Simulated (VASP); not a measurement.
An input for Quantum ESPRESSO's pw.x (written as the equivalent of a VASP run, and not itself run):

```
&CONTROL
  calculation = 'relax'
  pseudo_dir = './pseudo'
  outdir = './out'
  tprnfor = .true.
  tstress = .true.
  nstep = 30
  forc_conv_thr = 0.00039
/
&SYSTEM
  ibrav = 0
  nat = 2
  ntyp = 1
  ecutwfc = 78
  occupations = 'smearing'
  smearing = 'methfessel-paxton'
  degauss = 0.00735
  input_dft = 'pbe'
/
&ELECTRONS
  conv_thr = 7.3e-09
  electron_maxstep = 100
/
&IONS
/
ATOMIC_SPECIES
  Sc 44.956 Sc.upf
CELL_PARAMETERS angstrom
     1.6728721   -2.8809144    0.0000000
     1.6441459    2.8643293    0.0000000
     0.0000000    0.0000000    5.1621779
ATOMIC_POSITIONS crystal
  Sc   0.3333330  0.6666670  0.2500000
  Sc   0.6666670  0.3333330  0.7500000
K_POINTS automatic
  12 12 8 0 0 0
```

Translate this input to VASP (INCAR, KPOINTS, POSCAR, choice of POTCAR).

This is not unique; one that fits is 
POSCAR:
```
Sc
1.0
  1.6728721320  -2.8809143506   0.0000000000
  1.6441459139   2.8643292604   0.0000000000
  0.0000000000   0.0000000000   5.1621778764
Sc
2
Cart
  1.6537213104   0.9492499718   1.2905444691
  1.6632967355  -0.9658350620   3.8716334073
```

### INCAR
```
SYSTEM = Sc
PREC = Accurate
ENCUT = 480
EDIFF = 1E-7
NELM = 100
ALGO = Normal
LREAL = .FALSE.
LASPH = .TRUE.
ISMEAR = 1
SIGMA = 0.1
GGA = PE
LMAXMIX = 4
LWAVE = .FALSE.
LCHARG = .FALSE.
ISIF = 2
IBRION = 2
NSW = 30
EDIFFG = -0.01
```

File KPOINTS:
```
Automatic
0
G
 12 12 8
```

POTCAR, in this order: Sc_sv (PBE.64 set). Program: vasp_std.

Limits of the translation: the potentials are each code's own (VASP's PAW set, PseudoDojo norm-conserving files in pw.x), so ENCUT and ecutwfc are chosen apart and not converted; conv_thr bounds pw.x's estimated SCF error, while EDIFF bounds the energy change between steps; forc_conv_thr acts on force components and is met together with etot_conv_thr.

The compound is Sc in the hcp structure. This cell was strained or had an atom moved on purpose. Symmetry was kept, so distortions that lower it aren't found.
